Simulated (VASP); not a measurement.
# CaSc7 (a cell with a defect) in VASP: notebook

One crystal, CaSc7 (a cell with a defect), is run at these levels: PBE; tasks: single point.

Program: VASP 6.6.1. These are calculated values, not measurements. Logs are shortened: lines on timing, memory, paths and dates and some standing lists are left out, and cuts for length are marked.

## (1) The crystal as given

The cell holds a defect, 8 atoms: a = 5.607 Å, b = 6.518 Å, c = 5.508 Å, α = 89.90°, β = 70.94°, γ = 91.15°.

The cell was built by a generator and needn't be a form met in nature.

## (2) Single point, PBE

Contents of INCAR:

```
  ALGO = Fast
  EDIFF = 1E-6
  ENCUT = 520
  GGA = PE
  ISIF = 2
  ISMEAR = 0
  LASPH = True
  LCHARG = False
  LREAL = False
  LWAVE = False
  NBANDS = 54
  NELM = 100
  PREC = Accurate
  SIGMA = 0.1
```

Contents of KPOINTS:

```
k-points
0
Gamma
  3 2 3
```

Contents of POSCAR:

```
CaSc7
1.0
   -2.3505730000      4.5562170000      2.2707450000
    4.6523830000     -0.0364410000      4.5656080000
    2.2535640000      4.4956490000     -2.2466170000
Sc Ca
7 1
Direct
    1.0045156767      0.9586082155      0.0752230077
    0.9321476968      0.5044474601      0.0816668266
    0.4742297368      0.4592426538      0.5081563692
    0.4731487613      0.8376623268      0.0359478294
    0.4817638665      0.0012137353      0.5419670244
    0.0211667146      0.2878521093      0.5243332996
    0.0503056680      0.7670374746      0.5178153528
    0.5293615555      0.2538230974      0.0143726632
```

Potentials or basis: VASP PAW PBE potentials, release 64 (Sc_sv, Ca_sv).

The run is started by

```sh
> cat potpaw_PBE.64/Sc_sv/POTCAR potpaw_PBE.64/Ca_sv/POTCAR > POTCAR
> mpirun -np 1 vasp_std > vasp.out
```

OUTCAR:

```text
EDIFF = 1E-6
   ENCUT = 520
   GGA = PE
   ISIF = 2
   ISMEAR = 0
   LASPH = True
   LREAL = False
   NELM = 100
   PREC = Accurate

 ion  position               nearest neighbor table
   1  0.005  0.959  0.075-   4 2.70   7 2.82   2 2.98   4 3.14   5 3.22   7 3.25   5 3.27   6 3.30

   2  0.932  0.504  0.082-   3 2.87   8 2.88   1 2.98   6 3.00   7 3.19   6 3.27   7 3.41
   3  0.474  0.459  0.508-   6 2.73   2 2.87   8 2.96   5 2.99   7 3.13   8 3.20   6 3.31
   4  0.473  0.838  0.036-   1 2.70   8 2.72   5 2.91   7 2.95   5 3.00   1 3.14
   5  0.482  0.001  0.542-   7 2.87   4 2.91   3 2.99   4 3.00   8 3.16   1 3.22   6 3.24   8 3.27
                             1 3.27
   6  0.021  0.288  0.524-   3 2.73   2 3.00   7 3.12   8 3.17   5 3.24   2 3.27   8 3.30   1 3.30
                             3 3.31   7 3.40
   7  0.050  0.767  0.518-   1 2.82   5 2.87   4 2.95   6 3.12   3 3.13   2 3.19   1 3.25   6 3.40
                             2 3.41
   8  0.529  0.254  0.014-   4 2.72   2 2.88   3 2.96   5 3.16   6 3.17   3 3.20   5 3.27   6 3.30

  LATTYP: Found a triclinic cell.
 ALAT       =     6.4504500181
 B/A-ratio  =     0.8538746962
 C/A-ratio  =     1.0105488126
 COS(alpha) =     0.0017671014
 COS(beta)  =     0.0189765628
 COS(gamma) =     0.5700306254

  Lattice vectors:

 A1 = (   4.6041370000,  -0.0605680000,  -4.5173620000)
 A2 = (   2.2535640000,   4.4956490000,  -2.2466170000)
 A3 = (   4.6523830000,  -0.0364410000,   4.5656080000)

Analysis of symmetry for initial positions (statically):
=====================================================================
 Subroutine PRICEL returns:
 Original cell was already a primitive cell.

 Routine SETGRP: Setting up the symmetry group for a
 triclinic supercell.

 Subroutine GETGRP returns: Found  1 space group operations
 (whereof  1 operations were pure point group operations)
 out of a pool of  2 trial point group operations.

The static configuration has the point symmetry C_1 .

Analysis of symmetry for dynamics (positions and initial velocities):
=====================================================================
 Subroutine PRICEL returns:
 Original cell was already a primitive cell.

 Routine SETGRP: Setting up the symmetry group for a
 triclinic supercell.

 Subroutine GETGRP returns: Found  1 space group operations
 (whereof  1 operations were pure point group operations)
 out of a pool of  2 trial point group operations.

The dynamic configuration has the point symmetry C_1 .

 Subroutine INISYM returns: Found  1 space group operations
 (whereof  1 operations are pure point group operations),
 and found     1 'primitive' translations

----------------------------------------------------------------------------------------

                                     Primitive cell

  volume of cell :     190.2347

  direct lattice vectors                    reciprocal lattice vectors
    -2.350573000  4.556217000  2.270745000    -0.107464632  0.109028545  0.110377355
     4.652383000 -0.036441000  4.565608000     0.107470125  0.000859823  0.109523014
     2.253564000  4.495649000 -2.246617000     0.109783593  0.111946823 -0.110976648

  length of vectors
     5.607190886  6.518494606  5.507876050     0.188730049  0.153446596  0.192094625

  position of ions in fractional coordinates (direct lattice)
     0.004515677  0.958608215  0.075223008
     0.932147697  0.504447460  0.081666827
     0.474229737  0.459242654  0.508156369
     0.473148761  0.837662327  0.035947829
     0.481763867  0.001213735  0.541967024
     0.021166715  0.287852109  0.524333300
     0.050305668  0.767037475  0.517815353
     0.529361556  0.253823097  0.014372663

  ion indices of the primitive-cell ions
   primitive index   ion index
                 1           1
                 2           2
                 3           3
                 4           4
                 5           5
                 6           6
                 7           7
                 8           8

----------------------------------------------------------------------------------------

 KPOINTS: k-points

Automatic generation of k-mesh.
 Grid dimensions read from file:
 generate k-points for:    3    2    3

 Generating k-lattice:

  Cartesian coordinates                     Fractional coordinates (reciprocal lattice)
    -0.035821544  0.036342848  0.036792452     0.333333333  0.000000000  0.000000000
     0.053735063  0.000429911  0.054761507    -0.000000000  0.500000000  0.000000000
     0.036594531  0.037315608 -0.036992216     0.000000000 -0.000000000  0.333333333

  Length of vectors
     0.062910016  0.076723298  0.064031542

  Shift w.r.t. Gamma in fractional coordinates (k-lattice)
     0.000000000  0.000000000  0.000000000

 Subroutine IBZKPT returns following result:
 ===========================================

 Found     10 irreducible k-points:

 Following reciprocal coordinates:
            Coordinates               Weight
  0.000000  0.000000  0.000000      1.000000
  0.333333 -0.000000 -0.000000      2.000000
  0.000000  0.500000 -0.000000      1.000000
  0.333333  0.500000 -0.000000      2.000000
  0.000000 -0.000000  0.333333      2.000000
  0.333333  0.000000  0.333333      2.000000
 -0.333333 -0.000000  0.333333      2.000000
  0.000000  0.500000  0.333333      2.000000
  0.333333  0.500000  0.333333      2.000000
 -0.333333  0.500000  0.333333      2.000000
   k-points           NKPTS =     10   k-points in BZ     NKDIM =     10   number of bands    NBANDS=     54
   number of dos      NEDOS =    301   number of ions     NIONS =      8
   total plane-waves  NPLWV =  84672
   dimension x,y,z NGX =    42 NGY =   48 NGZ =   42
   dimension x,y,z NGXF=    84 NGYF=   96 NGZF=   84
   ions per type =               7   1
   NGX,Y,Z   is equivalent  to a cutoff of  12.45, 12.24, 12.68 a.u.
   NGXF,Y,Z  is equivalent  to a cutoff of  24.90, 24.48, 25.35 a.u.
 SYSTEM =  unknown system
   PREC   = accura    normal or accurate (medium, high low for compatibility)
   ISTART =      0    job   : 0-new  1-cont  2-samecut
   ICHARG =      2    charge: 1-file 2-atom 10-const
   ISPIN  =      1    spin polarized calculation?
   LNONCOLLINEAR =      F non collinear calculations
   LSORBIT =      F    spin-orbit coupling
   LASPH  =      T    aspherical Exc in radial PAW
   ENCUT  =  520.0 eV  38.22 Ry    6.18 a.u.  10.43 12.12 10.24*2*pi/ulx,y,z
   NELM   =    100;   NELMIN=  2; NELMDL= -5     # of ELM steps
   EDIFF  = 0.1E-05   stopping-criterion for ELM
   LREAL  =      F    real-space projection
   EDIFFG = 0.1E-04   stopping-criterion for IOM
   NSW    =      0    number of steps for IOM
   IBRION =     -1    ionic relax: 0-MD 1-quasi-New 2-CG
   NFREE  =      0    steps in history (QN), initial steepest desc. (CG)
   ISIF   =      2    stress and relaxation
   ISYM   =      2    0-nonsym 1-usesym 2-fastsym
   POTIM  = 0.5000    time-step for ionic-motion
   TEBEG  =    0.0;   TEEND  =   0.0 temperature during run
   PSTRESS=    0.0 pullay stress
   NELECT =      87.0000    total number of electrons
   NUPDOWN=      -1.0000    fix difference up-down
   EMIN   =  10.00;   EMAX   =-10.00  energy-range for DOS
   EFERMI =   0.00;   METHOD = LEGACY
   ISMEAR =     0;   SIGMA  =   0.10  broadening in eV -4-tet -1-fermi 0-gaus
   EFERMI_NEDOS =   21; number of points for ismear=-14 and -15
   IALGO  =     68    algorithm
   IMIX   =      4    mixing-type and parameters
     AMIX     =   0.40;   BMIX     =  1.00
     AMIX_MAG =   1.60;   BMIX_MAG =  1.00
  volume/ion in A,a.u.               =      23.78       160.47
  Fermi-wavevector in a.u.,A,eV,Ry     =   1.261299  2.383509 21.645166  1.590875
  Thomas-Fermi vector in A             =   2.394765
   LORBIT       =      0    0 simple, 1 ext, 2 COOP (PROOUT), +10 PAW based schemes
   GGA     = PE    functional components
   LHFCALC =     F    Hartree Fock is set to
   AEXX    =    0.0000 exact exchange contribution
   IVDW    =     0    specifies the selected vdW correction
   LEPSILON=     F    determine dielectric tensor
   LRPA    =     F    only Hartree local field effects (RPA)
 non-spin polarized calculation
 RMM-DIIS sequential band-by-band and
 Gauss-broadening in eV      SIGMA  =   0.10
  energy-cutoff  :      520.00
  volume of cell :      190.23
 maximum number of plane-waves:      5139
 NGX is ok and might be reduce to    42
   NGX = 21   NGY = 25   NGZ = 21

 number of electron      87.0000002 magnetization

 Free energy of the ion-electron system (eV)
  ---------------------------------------------------
  ext. energy  EPLUGINS =         0.00000000
  ---------------------------------------------------
  free energy    TOTEN  =       -41.52543750 eV

  energy without entropy =      -41.43942633  energy(sigma->0) =      -41.48243191

 E-fermi :   3.9797     XC(G=0):  -9.9244

 val. band max:        3.9718541659   @ k =   0.3333   0.5000   0.3333
 cond. band min:       3.9934723808   @ k =  -0.3333   0.5000   0.3333
 fundamental gap:      0.0216182148
 Fermi energy:         3.9796639930

 k-point     1 :       0.0000    0.0000    0.0000
  band No.  band energies     occupation
      1     -45.4332      2.00000
      2     -45.3174      2.00000
      3     -45.2382      2.00000
      4     -45.2272      2.00000
      5     -45.1433      2.00000
      6     -45.1132      2.00000
[... 46 lines left out ...]
     53       5.6356      0.00000
     54       5.6658      0.00000

 k-point     2 :       0.3333   -0.0000   -0.0000
  band No.  band energies     occupation
      1     -45.4296      2.00000
      2     -45.3177      2.00000
      3     -45.2413      2.00000
      4     -45.2161      2.00000
      5     -45.1436      2.00000
      6     -45.1216      2.00000
[... 46 lines left out ...]
     53       5.3274      0.00000
     54       5.5020      0.00000
[... 397 lines left out ...]
     53       5.1785      0.00000
     54       5.4821      0.00000

 k-point    10 :      -0.3333    0.5000    0.3333
  band No.  band energies     occupation
      1     -45.4272      2.00000
      2     -45.3171      2.00000
      3     -45.2417      2.00000
      4     -45.2045      2.00000
      5     -45.1540      2.00000
      6     -45.1196      2.00000
[... 46 lines left out ...]
     53       5.1986      0.00000
     54       5.3515      0.00000

------------------------ aborting loop because EDIFF is reached ----------------------------------------

  FORCE on cell =-STRESS in cart. coord.  units (eV):
  Direction    XX          YY          ZZ          XY          YZ          ZX
  --------------------------------------------------------------------------------------
  -------------------------------------------------------------------------------------
  Total        5.3942816     10.2413886      9.0123493      1.7556477      0.8271169     -0.2656988
  in kB       45.4312262     86.2540884     75.9029853     14.7862561      6.9660687     -2.2377439
  external PRESSURE =      69.1961000 kB  Pullay stress =       0.0000000 kB

 VOLUME and BASIS-vectors are now :
 -----------------------------------------------------------------------------
  energy-cutoff  :      520.00
  volume of cell :      190.23
      direct lattice vectors                 reciprocal lattice vectors
    -2.350573000  4.556217000  2.270745000    -0.107464632  0.109028545  0.110377355
     4.652383000 -0.036441000  4.565608000     0.107470125  0.000859823  0.109523014
     2.253564000  4.495649000 -2.246617000     0.109783593  0.111946823 -0.110976648

 POSITION                                       TOTAL-FORCE (eV/Angst)
 -----------------------------------------------------------------------------------
      4.61872      0.32382      4.21789         1.226901     -1.291784      1.229274
      0.33984      4.59583      4.23631        -0.694707      0.620748      1.804787
      2.16702      4.42845      2.03194         1.790565      1.137922      0.987523
      2.86597      2.28685      4.81808        -2.633271      0.620695     -1.718975
      0.09458      4.63147     -0.11809        -0.675846      0.245252      0.568914
      2.47106      2.44317      0.18431        -0.454447     -0.537053     -1.441112
      4.61723      2.52917      2.45289         0.723481      0.138378     -1.817617
     -0.03103      2.46725      2.32861         0.717324     -0.934159      0.387206
 -----------------------------------------------------------------------------------
    total drift:                               -0.000009     -0.000079     -0.001095

  FREE ENERGIE OF THE ION-ELECTRON SYSTEM (eV)
  ---------------------------------------------------
  free  energy   TOTEN  =       -41.5254374992 eV

  energy  without entropy=      -41.4394263260  energy(sigma->0) =      -41.48243191
```

Run time: 6.7 min. Hardware: 1 thread of Intel Xeon Platinum 8488C (Sapphire Rapids), shared host; peak memory 0.32 GiB.

Results:

```yaml
Free_energy: -41.5254 eV
Pressure: 6.9 GPa
Largest_force: 3.205 eV/Å
Band_gap_on_the_k_mesh: none (metal or under the smearing width)
```

Forces in eV/Å, atoms in the order of the input:
```
Sc   1.227 -1.292  1.229
Sc  -0.695  0.621  1.805
Sc   1.791  1.138  0.988
Sc  -2.633  0.621 -1.719
Sc  -0.676  0.245  0.569
Sc  -0.454 -0.537 -1.441
Sc   0.723  0.138 -1.818
Ca   0.717 -0.934  0.387
```

Stress tensor (GPa, compression positive):
```
 4.54  1.48 -0.22
 1.48  8.63  0.70
-0.22  0.70  7.59
```

Levels at points of the mesh, in eV from the Fermi level:
```
           k point  band 40  band 41  band 42  band 43  band 44  band 45  band 46  band 47  band 48  band 49
(0.00, 0.00, 0.00)    -0.75    -0.47    -0.12     0.05     0.16     0.29     0.40     0.52     0.56     0.63
(0.00, 0.50, 0.00)    -0.66    -0.45    -0.26    -0.21    -0.13    -0.01     0.05     0.57     0.65     0.84
```

Caveat: the k mesh is coarse (spacing up to 0.48 Å⁻¹), so the values aren't converged.

(Part 1 of 2 ends here.)
